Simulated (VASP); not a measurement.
# KScSe2 (P1) in VASP: notebook

Runs on KScSe2. Level: PBE. Tasks: single point.

All numbers are computed with VASP 6.6.1; they aren't measurements. Logs are shortened: lines on timing, memory, paths and dates and some standing lists are left out, and cuts for length are marked.

### 1 The structure

The typed cell holds 4 atoms: a = 7.898 Å, b = 7.898 Å, c = 7.898 Å, α = 29.31°, β = 29.31°, γ = 29.31°.

The cell was built by a generator and needn't be a form met in nature.

### 2 Single point, PBE

Input file INCAR:

```
SYSTEM = KScSe2
ALGO = Normal
EDIFF = 1E-7
ENCUT = 520
GGA = PE
ISIF = 2
ISMEAR = -1
LASPH = .True.
LCHARG = .True.
LELF = .True.
LREAL = .False.
LVHAR = .True.
LWAVE = .False.
NBANDS = 24
NELM = 100
PREC = Accurate
SIGMA = 0.19
```

Input file KPOINTS:

```
k-points
0
Gamma
  4 4 4
  0 0 0
```

Input file POSCAR:

```
KScSe2
1.0
    1.9984398437      1.1537997816      7.5535222440
   -1.9984398437      1.1537997816      7.5535222440
    0.0000000000     -2.3075995635      7.5535222439
K Sc Se
1 1 2
Direct
    1.0627375922     -0.0315810619     -0.0195336406
    0.5502180306      0.5207940776      0.4571172370
    0.2147577644      0.2525302298      0.2192472185
    0.7255932673      0.7512677955      0.8148359020
```

Potentials or basis: VASP PAW PBE potentials, release 64 (K_sv, Sc_sv, Se).

The run is started by

```bash
cat potpaw_PBE.64/K_sv/POTCAR potpaw_PBE.64/Sc_sv/POTCAR potpaw_PBE.64/Se/POTCAR > POTCAR
mpirun -np 1 vasp_std > vasp.out
```

OUTCAR:

```text
SYSTEM = KScSe2
   EDIFF = 1E-7
   ENCUT = 520
   GGA = PE
   ISIF = 2
   ISMEAR = -1
   LASPH = .True.
   LREAL = .False.
   NELM = 100
   PREC = Accurate

 ion  position               nearest neighbor table
   1  0.063  0.968  0.980-   4 2.89   4 3.21   3 3.24
   2  0.550  0.521  0.457-   3 2.43   3 2.64   4 2.65   3 2.73   4 3.01
   3  0.215  0.253  0.219-   2 2.43   2 2.64   2 2.73   1 3.24
   4  0.726  0.751  0.815-   2 2.65   1 2.89   2 3.01   1 3.21

  LATTYP: Found a trigonal (rhomboedric) cell.
 ALAT       =     7.8981462404
 COS(alpha) =     0.8719552390

  Lattice vectors:

 A1 = (   1.9984398437,   1.1537997816,   7.5535222440)
 A2 = (  -1.9984398437,   1.1537997816,   7.5535222440)
 A3 = (   0.0000000000,  -2.3075995635,   7.5535222439)

Analysis of symmetry for initial positions (statically):
=====================================================================
 Subroutine PRICEL returns:
 Original cell was already a primitive cell.

 Routine SETGRP: Setting up the symmetry group for a
 trigonal (rhombohedral) supercell.

 Subroutine GETGRP returns: Found  1 space group operations
 (whereof  1 operations were pure point group operations)
 out of a pool of 12 trial point group operations.

The static configuration has the point symmetry C_1 .

Analysis of symmetry for dynamics (positions and initial velocities):
=====================================================================
 Subroutine PRICEL returns:
 Original cell was already a primitive cell.

 Routine SETGRP: Setting up the symmetry group for a
 trigonal (rhombohedral) supercell.

 Subroutine GETGRP returns: Found  1 space group operations
 (whereof  1 operations were pure point group operations)
 out of a pool of 12 trial point group operations.

The dynamic configuration has the point symmetry C_1 .

 Subroutine INISYM returns: Found  1 space group operations
 (whereof  1 operations are pure point group operations),
 and found     1 'primitive' translations

----------------------------------------------------------------------------------------

                                     Primitive cell

  volume of cell :     104.5014

  direct lattice vectors                    reciprocal lattice vectors
     1.998439844  1.153799782  7.553522244     0.250195172  0.144450250  0.044129523
    -1.998439844  1.153799782  7.553522244    -0.250195172  0.144450250  0.044129523
     0.000000000 -2.307599564  7.553522244     0.000000000 -0.288900500  0.044129523

  length of vectors
     7.898146240  7.898146240  7.898146240     0.292251456  0.292251456  0.292251456

  position of ions in fractional coordinates (direct lattice)
     0.062737592  0.968418938  0.980466359
     0.550218031  0.520794078  0.457117237
     0.214757764  0.252530230  0.219247219
     0.725593267  0.751267795  0.814835902

  ion indices of the primitive-cell ions
   primitive index   ion index
                 1           1
                 2           2
                 3           3
                 4           4

----------------------------------------------------------------------------------------

 KPOINTS: k-points

Automatic generation of k-mesh.
 Grid dimensions read from file:
 generate k-points for:    4    4    4

 Generating k-lattice:

  Cartesian coordinates                     Fractional coordinates (reciprocal lattice)
     0.062548793  0.036112562  0.011032381     0.250000000  0.000000000  0.000000000
    -0.062548793  0.036112562  0.011032381     0.000000000  0.250000000  0.000000000
     0.000000000 -0.072225125  0.011032381     0.000000000  0.000000000  0.250000000

  Length of vectors
     0.073062864  0.073062864  0.073062864

  Shift w.r.t. Gamma in fractional coordinates (k-lattice)
     0.000000000  0.000000000  0.000000000

 Subroutine IBZKPT returns following result:
 ===========================================

 Found     36 irreducible k-points:

 Following reciprocal coordinates:
            Coordinates               Weight
  0.000000  0.000000  0.000000      1.000000
  0.250000  0.000000  0.000000      2.000000
  0.000000  0.250000  0.000000      2.000000
  0.000000  0.000000  0.250000      2.000000
  0.500000  0.000000  0.000000      1.000000
  0.000000  0.500000  0.000000      1.000000
[... 16 lines left out ...]
  0.250000  0.250000  0.250000      2.000000
  0.500000  0.250000  0.250000      2.000000
 [... further k-points ...]
   k-points           NKPTS =     36   k-points in BZ     NKDIM =     36   number of bands    NBANDS=     24
   number of dos      NEDOS =    301   number of ions     NIONS =      4
   total plane-waves  NPLWV = 216000
   dimension x,y,z NGX =    60 NGY =   60 NGZ =   60
   dimension x,y,z NGXF=   120 NGYF=  120 NGZF=  120
   ions per type =               1   1   2
   NGX,Y,Z   is equivalent  to a cutoff of  12.63, 12.63, 12.63 a.u.
   NGXF,Y,Z  is equivalent  to a cutoff of  25.26, 25.26, 25.26 a.u.
 SYSTEM =  KScSe2
   PREC   = accura    normal or accurate (medium, high low for compatibility)
   ISTART =      0    job   : 0-new  1-cont  2-samecut
   ICHARG =      2    charge: 1-file 2-atom 10-const
   ISPIN  =      1    spin polarized calculation?
   LNONCOLLINEAR =      F non collinear calculations
   LSORBIT =      F    spin-orbit coupling
   LASPH  =      T    aspherical Exc in radial PAW
   ENCUT  =  520.0 eV  38.22 Ry    6.18 a.u.  14.69 14.69 14.69*2*pi/ulx,y,z
   NELM   =    100;   NELMIN=  2; NELMDL= -5     # of ELM steps
   EDIFF  = 0.1E-06   stopping-criterion for ELM
   LREAL  =      F    real-space projection
   EDIFFG = 0.1E-05   stopping-criterion for IOM
   NSW    =      0    number of steps for IOM
   IBRION =     -1    ionic relax: 0-MD 1-quasi-New 2-CG
   NFREE  =      0    steps in history (QN), initial steepest desc. (CG)
   ISIF   =      2    stress and relaxation
   ISYM   =      2    0-nonsym 1-usesym 2-fastsym
   POTIM  = 0.5000    time-step for ionic-motion
   TEBEG  =    0.0;   TEEND  =   0.0 temperature during run
   PSTRESS=    0.0 pullay stress
   NELECT =      32.0000    total number of electrons
   NUPDOWN=      -1.0000    fix difference up-down
   EMIN   =  10.00;   EMAX   =-10.00  energy-range for DOS
   EFERMI =   0.00;   METHOD = LEGACY
   ISMEAR =    -1;   SIGMA  =   0.19  broadening in eV -4-tet -1-fermi 0-gaus
   EFERMI_NEDOS =   21; number of points for ismear=-14 and -15
   IALGO  =     38    algorithm
   IMIX   =      4    mixing-type and parameters
     AMIX     =   0.40;   BMIX     =  1.00
     AMIX_MAG =   1.60;   BMIX_MAG =  1.00
  volume/ion in A,a.u.               =      26.13       176.30
  Fermi-wavevector in a.u.,A,eV,Ry     =   1.103445  2.085209 16.566332  1.217591
  Thomas-Fermi vector in A             =   2.239903
   LORBIT       =      0    0 simple, 1 ext, 2 COOP (PROOUT), +10 PAW based schemes
   GGA     = PE    functional components
   LHFCALC =     F    Hartree Fock is set to
   AEXX    =    0.0000 exact exchange contribution
   IVDW    =     0    specifies the selected vdW correction
   LEPSILON=     F    determine dielectric tensor
   LRPA    =     F    only Hartree local field effects (RPA)
 non-spin polarized calculation
  energy-cutoff  :      520.00
  volume of cell :      104.50
 maximum number of plane-waves:      2839
 NGX is ok and might be reduce to    60
   NGX = 29   NGY = 29   NGZ = 29

 number of electron      31.9999999 magnetization

 Free energy of the ion-electron system (eV)
  ---------------------------------------------------
  ext. energy  EPLUGINS =         0.00000000
  ---------------------------------------------------
  free energy    TOTEN  =       -20.13643476 eV

  energy without entropy =      -20.11629277  energy(sigma->0) =      -20.12636377

 E-fermi :   3.0120     XC(G=0):  -8.9458

 val. band max:        2.4584818142   @ k =   0.0000   0.0000   0.0000
 cond. band min:       3.6742882974   @ k =   0.0000   0.5000   0.5000
 fundamental gap:      1.2158064832
 Fermi energy:         3.0120104497

 k-point     1 :       0.0000    0.0000    0.0000
  band No.  band energies     occupation
      1     -47.2178      2.00000
      2     -27.4860      2.00000
      3     -25.8668      2.00000
      4     -25.8421      2.00000
      5     -25.7936      2.00000
      6     -11.2392      2.00000
[... 16 lines left out ...]
     23       7.0745      0.00000
     24       8.0469      0.00000

 k-point     2 :       0.2500    0.0000    0.0000
  band No.  band energies     occupation
      1     -47.2160      2.00000
      2     -27.4736      2.00000
      3     -25.8806      2.00000
      4     -25.8537      2.00000
      5     -25.7984      2.00000
      6     -11.1690      2.00000
[... 16 lines left out ...]
     23       7.4387      0.00000
     24       8.6155      0.00000

 k-point     3 :       0.0000    0.2500    0.0000
  band No.  band energies     occupation
      1     -47.2161      2.00000
      2     -27.4738      2.00000
      3     -25.8714      2.00000
      4     -25.8606      2.00000
      5     -25.7988      2.00000
      6     -11.1586      2.00000
[... 16 lines left out ...]
     23       7.7509      0.00000
     24       8.7772      0.00000

 k-point     4 :       0.0000    0.0000    0.2500
  band No.  band energies     occupation
      1     -47.2161      2.00000
      2     -27.4739      2.00000
      3     -25.8760      2.00000
      4     -25.8476      2.00000
      5     -25.8062      2.00000
      6     -11.1705      2.00000
[... 16 lines left out ...]
     23       7.6875      0.00000
     24       8.8280      0.00000

 k-point     5 :       0.5000    0.0000    0.0000
  band No.  band energies     occupation
      1     -47.2143      2.00000
      2     -27.4613      2.00000
      3     -25.9055      2.00000
      4     -25.8561      2.00000
      5     -25.8011      2.00000
      6     -11.3140      2.00000
[... 451 lines left out ...]
 k-point    22 :       0.0000    0.5000    0.5000
  band No.  band energies     occupation
      1     -47.2143      2.00000
      2     -27.4612      2.00000
      3     -25.9055      2.00000
      4     -25.8561      2.00000
      5     -25.8011      2.00000
      6     -11.3109      2.00000
[... 16 lines left out ...]
     23       7.1989      0.00000
     24       7.7471      0.00000

 k-point    23 :       0.2500    0.2500    0.2500
  band No.  band energies     occupation
      1     -47.2178      2.00000
      2     -27.4860      2.00000
      3     -25.8667      2.00000
      4     -25.8421      2.00000
      5     -25.7936      2.00000
      6     -11.2875      2.00000
[... 16 lines left out ...]
     23       7.0885      0.00000
     24       8.0905      0.00000

 k-point    24 :       0.5000    0.2500    0.2500
  band No.  band energies     occupation
      1     -47.2160      2.00000
      2     -27.4737      2.00000
      3     -25.8806      2.00000
      4     -25.8537      2.00000
      5     -25.7984      2.00000
      6     -11.1797      2.00000
[... 16 lines left out ...]
     23       7.9412      0.00000
     24       8.3400      0.00000

 [... further k-points ...]
[... 5 lines left out ...]
  --------------------------------------------------------------------------------------
  -------------------------------------------------------------------------------------
  Total        3.7718733      1.2082831      1.6458576      1.2367613      0.6444034      1.8453103
  in kB       57.8289604     18.5249471     25.2336778     18.9615643      9.8797533     28.2916123
  external PRESSURE =      33.8625284 kB  Pullay stress =       0.0000000 kB

 VOLUME and BASIS-vectors are now :
 -----------------------------------------------------------------------------
  energy-cutoff  :      520.00
  volume of cell :      104.50
      direct lattice vectors                 reciprocal lattice vectors
     1.998439844  1.153799782  7.553522244     0.250195172  0.144450250  0.044129523
    -1.998439844  1.153799782  7.553522244    -0.250195172  0.144450250  0.044129523
     0.000000000 -2.307599564  7.553522244     0.000000000 -0.288900500  0.044129523

 POSITION                                       TOTAL-FORCE (eV/Angst)
 -----------------------------------------------------------------------------------
     -1.80995     -1.07278     15.19484        -0.508264     -0.265296     -0.223680
      0.05880      0.18089     11.54276        -0.930489     -0.914678     -2.433615
     -0.07549      0.03322      5.18576         1.080010      0.543340      1.498246
     -0.05131     -0.17631     17.31038         0.358743      0.636633      1.159048
 -----------------------------------------------------------------------------------
    total drift:                                0.000131      0.000102      0.000238

  FREE ENERGIE OF THE ION-ELECTRON SYSTEM (eV)
  ---------------------------------------------------
  free  energy   TOTEN  =       -20.1364347596 eV

  energy  without entropy=      -20.1162927720  energy(sigma->0) =      -20.12636377
```

It took 5.4 min on 1 thread of Intel Xeon Platinum 8259CL at 2.50GHz (Skylake/Cascade Lake), shared host; peak memory 0.5 GiB.

Results:

- Free energy: -20.1364 eV
- Pressure: 3.4 GPa
- Largest force: 2.761 eV/Å
- Band gap on the k mesh: 1.22 eV, indirect (least direct gap 1.86 eV)

Forces in eV/Å, atoms in the order of the input:
```
K   -0.508 -0.265 -0.224
Sc  -0.930 -0.915 -2.434
Se   1.080  0.543  1.498
Se   0.359  0.637  1.159
```

Caveat: the k mesh is coarse (spacing up to 0.46 Å⁻¹), so the values aren't converged; forces of over 1 eV/Å show positions far from the minimum, so gaps and moduli don't describe the material at rest.

### 3 Single point, PBE

Input file INCAR:

```
ALGO     = Normal         # electronic algorithm
EDIFF    = 1E-7           # SCF threshold, eV
ENCUT    = 520            # plane-wave cutoff, eV
GGA      = PE             # functional
ISIF     = 2              # what is computed and relaxed
ISMEAR   = -1             # smearing method
LASPH    = T              # aspherical terms in the spheres
LCHARG   = T              # write CHGCAR
LELF     = T              # ELF
LREAL    = F              # projectors in reciprocal space
LVHAR    = T            
LWAVE    = F              # write WAVECAR
NBANDS   = 24             # bands
NELM     = 100            # most SCF steps
PREC     = Accurate       # precision mode
SIGMA    = 0.19           # smearing width, eV
```

Input file KPOINTS:

```
k-points
0
Gamma
  4 4 4
```

Input file POSCAR:

```
KScSe2
1.0
    1.9984398437      1.1537997816      7.5535222440
   -1.9984398437      1.1537997816      7.5535222440
    0.0000000000     -2.3075995635      7.5535222439
K Sc Se
1 1 2
Direct
    1.0885595558     -0.0468221307     -0.0259115955
    0.5280115006      0.5363199819      0.4425761073
    0.2322481995      0.2625603454      0.1997621244
    0.7079602297      0.7399451804      0.8457563335
```

Potentials or basis: VASP PAW PBE potentials, release 64 (K_sv, Sc_sv, Se).

The run is started by

```bash
cat potpaw_PBE.64/K_sv/POTCAR potpaw_PBE.64/Sc_sv/POTCAR potpaw_PBE.64/Se/POTCAR > POTCAR
mpirun -np 1 vasp_std > vasp.out
```

Wall time 7.7 min (1 thread of Intel Xeon Platinum 8259CL at 2.50GHz (Skylake/Cascade Lake), shared host); peak memory 0.51 GiB.

Results (log left out):

* Free energy: -20.1913 eV
* Pressure: 3.5 GPa
* Largest force: 1.966 eV/Å
* Band gap on the k mesh: 1.63 eV, indirect (least direct gap 2.33 eV)

Forces on the atoms (eV/Å):
```
K   -0.845 -0.351 -0.806
Sc  -0.117 -1.314  0.403
Se   0.303 -0.179  0.222
Se   0.660  1.844  0.181
```

Stress tensor (GPa, compression positive):
```
 2.89  0.61  2.08
 0.61  2.49 -2.32
 2.08 -2.32  5.17
```

Levels at points of the mesh, in eV from the valence-band top:
```
           k point  band 12  band 13  band 14  band 15  band 16  band 17  band 18  band 19  band 20  band 21
(0.00, 0.00, 0.00)    -1.58    -1.46    -0.34    -0.28     0.00     2.33     2.45     2.55     3.23     3.79
(0.50, 0.00, 0.00)    -2.88    -1.70    -1.58    -1.21    -1.04     1.96     2.93     3.04     3.52     4.23
(0.00, 0.50, 0.00)    -2.96    -1.71    -1.65    -1.18    -0.96     1.98     2.93     3.06     3.30     4.11
(0.00, 0.00, 0.50)    -2.63    -1.90    -1.51    -1.42    -0.93     1.77     2.95     3.02     3.95     4.33
(0.50, 0.50, 0.00)    -2.55    -1.70    -1.46    -1.45    -0.91     1.63     2.95     3.04     4.03     4.29
(0.50, 0.00, 0.50)    -2.81    -1.73    -1.57    -1.14    -0.84     1.88     2.93     3.07     3.55     4.25
(0.00, 0.50, 0.50)    -2.77    -1.71    -1.59    -1.07    -0.88     1.75     2.93     3.05     3.58     4.22
(0.50, 0.50, 0.50)    -1.81    -1.44    -1.02    -0.32    -0.06     2.37     2.46     2.57     3.62     3.96
```

Caveat: the k mesh is coarse (spacing up to 0.46 Å⁻¹), so the values aren't converged; forces of over 1 eV/Å show positions far from the minimum, so gaps and moduli don't describe the material at rest.

### 4 Single point, PBE

Input file INCAR:

```
PREC     = Accurate       # precision mode
ENCUT    = 520            # plane-wave cutoff, eV
EDIFF    = 1E-7           # SCF threshold, eV
ISMEAR   = -1             # smearing method
SIGMA    = 0.19           # smearing width, eV
LREAL    = False          # projectors in reciprocal space
LASPH    = True           # aspherical terms in the spheres
NELM     = 100            # most SCF steps
ALGO     = Normal         # electronic algorithm
ISIF     = 2              # what is computed and relaxed
LWAVE    = False          # write WAVECAR
LCHARG   = True           # write CHGCAR
GGA      = PE             # functional
LELF     = True           # ELF
LVHAR    = True         
NBANDS   = 24             # bands
```

Input file KPOINTS:

```
regular mesh
0
Gamma
  4 4 4
```

Input file POSCAR:

```
KScSe2
1.0
    1.9984398437      1.1537997816      7.5535222440
   -1.9984398437      1.1537997816      7.5535222440
    0.0000000000     -2.3075995635      7.5535222439
K Sc Se
1 1 2
Direct
    1.0544988934     -0.0363785763     -0.0186713506
    0.4565860145      0.5310095707      0.4992632122
    0.2630684126      0.2607375943      0.1838474331
    0.7346636444      0.7396205111      0.8258160414
```

The run is started by

```bash
cat potpaw_PBE.64/K_sv/POTCAR potpaw_PBE.64/Sc_sv/POTCAR potpaw_PBE.64/Se/POTCAR > POTCAR
mpirun -np 1 vasp_std > vasp.out
```

Wall time 8.2 min (1 thread of Intel Xeon Platinum 8259CL at 2.50GHz (Skylake/Cascade Lake), shared host); peak memory 0.51 GiB.

The run converged. Its results:

```
Free energy            : -20.4315 eV
Pressure               : 1.5 GPa
Largest force          : 1.317 eV/Å
Band gap on the k mesh : 1.04 eV, indirect (least direct gap 1.70 eV)
```

Forces on the atoms (eV/Å):
```
K   -0.402 -0.053 -0.173
Sc   0.170 -0.420  1.236
Se   0.164 -0.628 -0.814
Se   0.068  1.101 -0.249
```

Stress tensor (GPa, compression positive):
```
 1.23  0.45  0.39
 0.45  1.58 -2.28
 0.39 -2.28  1.57
```

Levels at points of the mesh, in eV from the valence-band top:
```tsv
k point	band 13	band 14	band 15	band 16	band 17	band 18	band 19	band 20
(0.00, 0.00, 0.00)	-1.79	-0.69	-0.28	0.00	1.70	1.89	1.95	2.94
(0.50, 0.00, 0.00)	-2.06	-1.86	-1.63	-1.20	1.42	2.46	2.66	3.55
(0.00, 0.50, 0.00)	-2.17	-2.02	-1.66	-1.02	1.47	2.50	2.68	3.59
(0.00, 0.00, 0.50)	-2.21	-1.82	-1.65	-1.07	1.28	2.44	2.56	3.41
(0.50, 0.50, 0.00)	-1.94	-1.82	-1.64	-1.03	1.04	2.45	2.56	3.26
(0.50, 0.00, 0.50)	-2.18	-2.03	-1.41	-0.93	1.28	2.49	2.68	3.53
(0.00, 0.50, 0.50)	-2.12	-1.91	-1.34	-1.10	1.20	2.46	2.65	3.55
(0.50, 0.50, 0.50)	-1.85	-1.58	-0.37	-0.12	1.72	1.90	2.11	3.40
```

Caveat: the k mesh is coarse (spacing up to 0.46 Å⁻¹), so the values aren't converged; forces of over 1 eV/Å show positions far from the minimum, so gaps and moduli don't describe the material at rest. A k mesh can miss the band edges.
